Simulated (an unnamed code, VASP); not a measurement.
# PtS2 in two plane-wave programs, part 3 of 3

Aim: how closely do two programs agree when they are given the same cell, functional and k mesh? The cell is taken from a series of runs on this material, whose earlier steps may have relaxed, scaled, displaced or heated it; both programs get it as it stands.

VASP 6.6.1 and the unnamed code.

So far: VASP: zone-centre phonons, PBEsol, pair 1; the unnamed code: zone-centre phonons, PBEsol, pair 1; Side by side; VASP: zone-centre phonons, PBEsol, pair 2; the unnamed code: zone-centre phonons, PBEsol, pair 2; Comparison.

### 8. VASP: zone-centre phonons, PBEsol, pair 3

Level of this step: PBEsol; plane waves and PAW (Pt, S) (VASP).

Second derivatives magnify differences that forces hide, and they need a tight electronic threshold.

INCAR reads:

```
SYSTEM = PtS2
PREC = Accurate
ENCUT = 500
EDIFF = 1E-08
NELM = 120
ISMEAR = 0
SIGMA = 0.01
LREAL = .FALSE.
ALGO = Normal
GGA = PS
NBANDS = 17
LASPH = .TRUE.
LORBIT = 11
LWAVE = .FALSE.
LCHARG = .FALSE.
ISIF = 2
IBRION = 8
GGA_COMPAT = .FALSE.
EFERMI = MIDGAP
NELMDL = -8
KPAR = 2
```

POSCAR reads:

```
PtS2
1.0
    3.5358486852      0.0000000000      0.0000000000
   -1.7679243426      3.2152415247      0.0000000000
    0.0000000000      0.0000000000     29.5040000000
Pt S
1 2
Direct
    0.0000000000      0.0000000000      0.3389370933
    0.3291107959      0.6582215917      0.3784942152
    0.6708892042      0.3417784083      0.2993799714
```

KPOINTS reads:

```
Automatic mesh
0
Gamma
9 9 1
0 0 0
```

Potentials, in the order of the species: Pt and S (PBE family, release 64).

The run is started by

```
$ mpirun -np 2 vasp_std
```

Numbers of over 12 decimals in the logs are rounded to 6 here.

What it wrote:

```text
[... set-up lines as in an earlier step ...]
 entering main loop
       N       E                     dE             d eps       ncg     rms          rms(c)
DAV:   1     0.173605604384E+03    0.17361E+03   -0.67496E+03   850   0.877E+02
DAV:   2     0.237841368565E+01   -0.17123E+03   -0.16202E+03  1412   0.163E+02
DAV:   3    -0.178791990163E+02   -0.20258E+02   -0.20047E+02  1116   0.718E+01
DAV:   4    -0.182502525069E+02   -0.37105E+00   -0.37031E+00  1129   0.116E+01
[...]
DAV:  31    -0.168622854526E+02   -0.16031E-07    0.81220E-11   946   0.614E-05    0.916E-05
DAV:  32    -0.168622854690E+02   -0.16388E-07    0.12613E-10   961   0.483E-05    0.188E-05
DAV:  33    -0.168622854777E+02   -0.87341E-08    0.17161E-10   956   0.378E-05
   1 F= -.16862285E+02 E0= -.16862285E+02  d E =0.000000E+00
 Linear response reoptimize wavefunctions to high precision
DAV:   1    -0.168622854797E+02   -0.19406E-08    0.21279E-10   983   0.227E-05
DAV:   2    -0.168622854796E+02    0.20918E-10    0.24800E-10   911   0.589E-06
 Linear response DOF=           6
 Linear response progress:
[...]
RMM:  12    -0.983008423249E-01   -0.37341E-07    0.48781E-08  1617   0.647E-05    0.784E-06
RMM:  13    -0.983008790852E-01   -0.36760E-07    0.28097E-08  1590   0.770E-05    0.281E-06
RMM:  14    -0.983008794415E-01   -0.35637E-09    0.42465E-08  1622   0.619E-05    0.267E-06
 first order change of Fermi-energy  -0.37692E+00
 force on displaced ion       2 direction 2 :  -0.000  -8.522   0.204
 Linear response progress:
  Degree of freedom:   6/  6
       N       E                     dE             d eps       ncg     rms          rms(c)
RMM:   1    -0.142639429845E+00   -0.14264E+00   -0.27265E-03  2024   0.197E+00
RMM:   2    -0.139644085080E+00    0.29953E-02   -0.26592E-03  1411   0.327E-01    0.236E-01
RMM:   3    -0.139405138298E+00    0.23895E-03   -0.27922E-04  1437   0.868E-02    0.144E-01
RMM:   4    -0.139322009668E+00    0.83129E-04   -0.10810E-04  1511   0.633E-02    0.268E-02
[...]
RMM:  14    -0.139391537661E+00   -0.19674E-06   -0.31895E-07  1684   0.190E-04    0.227E-05
RMM:  15    -0.139391584723E+00   -0.47062E-07    0.93099E-09  1652   0.100E-04    0.927E-06
RMM:  16    -0.139391594393E+00   -0.96704E-08   -0.77517E-08  1686   0.106E-04    0.531E-06
 first order change of Fermi-energy  -0.74348E+00
 force on displaced ion       2 direction 3 :   0.000   0.203 -10.802
 Linear response finished
```

From OUTCAR (step 8):

```text
  Total       -0.8806738     -3.1779822     -0.0701621      0.0000000      0.0011266      0.0000000
  in kB       -4.2066607    -15.1800734     -0.3351391      0.0000000      0.0053816      0.0000000
  external PRESSURE =      -6.5739577 kB  Pullay stress =       0.0000000 kB

 POSITION                                       TOTAL-FORCE (eV/Angst)
 -----------------------------------------------------------------------------------
      0.00000      0.00000     10.00000         0.000000      0.000000      0.000000
      0.00000      2.11634     11.16709         0.000000      0.000544     -0.017552
      1.76792      1.09890      8.83291         0.000000     -0.000544      0.017552
 -----------------------------------------------------------------------------------
    total drift:                               -0.000000      0.000001     -0.000010

[... 1 part as in an earlier step ...]

[... 1 further part left out ...]
```

### 9. The unnamed code: zone-centre phonons, PBEsol, pair 3

The same cell, functional and mesh now go to the unnamed code, which takes its cutoff from its data sets.

The cell is taken from a series of runs on this material, whose earlier steps may have relaxed, scaled, displaced or heated it; both programs get it as it stands.

input.yaml reads:

```yaml
crystal:
  lattice:
    - [3.5358486852, 0.0, 0.0]
    - [-1.7679243426, 3.2152415247, 0.0]
    - [0.0, 0.0, 29.504]
  atoms:
    - { symbol: Pt, position: [0.0, 0.0, 0.3389370933] }
    - { symbol: S, position: [0.3291107958, 0.6582215917, 0.3784942152] }
    - { symbol: S, position: [0.6708892042, 0.3417784083, 0.2993799714] }
  periodic: [true, true, false]
kpoints:
  mp_grid: { grid: [9, 9, 1] }
hamiltonian:
  xc: pbesol
  pseudopotentials: { kind: paw, paw: { folder: soft_1 }, xc_functional: pbe }
scf:
  occupations: { method: fixed }
output:
  eigenvalues: true
phonons:
  method: dfpt
```

The run is started by

```
$ dft run input.yaml --threads 4 --pin off --max-ram 16384MiB --backend cpu --events-out ev --progress --plain --runs-dir out
```

What it wrote:

```text
[...]
Crystal: 3 atoms, lattice volume = 335.419 Å³
Basis set: ecut = 420 eV, 6505 PW (Γ), exchange–correlation on 60×60×400 points (8 copies of the dense FFT grid, shifted against one another)
Bands: 19, of which v1, the nominal top of the filled ones, is band 15 counted from 1 (14 counted from 0)
Symmetry: 4 space group operations
[...]
k-point 2: bands = [... 11 lower, -8.4431, -6.7423, -6.6686, -6.4683, -4.7338, -3.5656, -0.1328, 0.1799]
  k-point 24: bands = [... 11 lower, -8.4088, -8.0245, -7.5401, -6.4271, -4.4790, -3.8184, 0.0182, 0.9880]
[...]
ASR residual: 9.474e-5 → 0.000e0 eV/Å²; symmetrization residual: 8.001e-6 eV/Å²
[...]
ASR residual per site (eV/Å²): 9.47e-5 7.73e-5 8.13e-5
  Γ frequencies (cm⁻¹): 0.00 0.00 0.00 285.74 288.90 300.02 308.36 322.76 323.14
[...]
[key lines of the parts left out:]
SCF converged after 11 iterations
Free energy (F): -14156.308019 eV
Fermi energy:    -6.289064 eV
```

Wall time 47 s (4 threads of Arm Neoverse V2, shared host); peak memory 1.1 GiB.

### 10. Differences

What differs besides the data sets and the points named for the pairs above, as far as they apply: the data sets hold 30 valence electrons in the unnamed code (on its PAW soft_1 files) and 22 in VASP. Total energies have different zeros and are not compared.

Compared:

```tsv
quantity	unnamed code	VASP	difference
optical mode 1 (cm⁻¹)	285.7	285.1	+0.21 %
optical mode 2 (cm⁻¹)	288.9	289.1	-0.07 %
optical mode 3 (cm⁻¹)	300.0	299.4	+0.20 %
optical mode 4 (cm⁻¹)	308.4	308.5	-0.04 %
optical mode 5 (cm⁻¹)	322.8	323.6	-0.26 %
optical mode 6 (cm⁻¹)	323.1	323.6	-0.14 %
```

Modes are paired by rising frequency, not by their patterns, so a pair may set unlike modes beside each other; they are those without the splitting of longitudinal modes. Where the cell holds vacuum, a pressure given here is an average over it and none of the material.

### 11. Results

```
r.m.s. difference of the optical zone-centre modes, each program's sorted by frequency (zone-centre phonons, PBEsol, pair 1) : 0.56 cm⁻¹
r.m.s. difference of the optical zone-centre modes, each program's sorted by frequency (zone-centre phonons, PBEsol, pair 2) : 0.56 cm⁻¹
r.m.s. difference of the optical zone-centre modes, each program's sorted by frequency (zone-centre phonons, PBEsol, pair 3) : 0.53 cm⁻¹
```

The r.m.s. difference of the optical zone-centre modes, each program's sorted by frequency is 0.56 cm⁻¹ (zone-centre phonons, PBEsol, pair 1). The data sets hold unlike numbers of valence electrons (30 in the unnamed code and 22 in VASP), so part of the differences may come from the potentials. 1 further pair of this series is not shown here. Such differences can come from data sets, numerical settings and the points named under the comparisons, not from the functional's error against experiment.

[Lines on the potential files, build, host, timing and source positions are cut from VASP's logs without a mark.]

[Logs are printed without paths, hosts, clocks, repeated set-up lines and the standing remarks that a program may print on its own settings, such as how far it seeks lower states.]

[Hosts, paths, dates, database ids (printed as entryN), source tags and the programs' standing remarks are cut or masked in the printed files.]

[VASP runs that did not converge can be left out without a line of their own.]
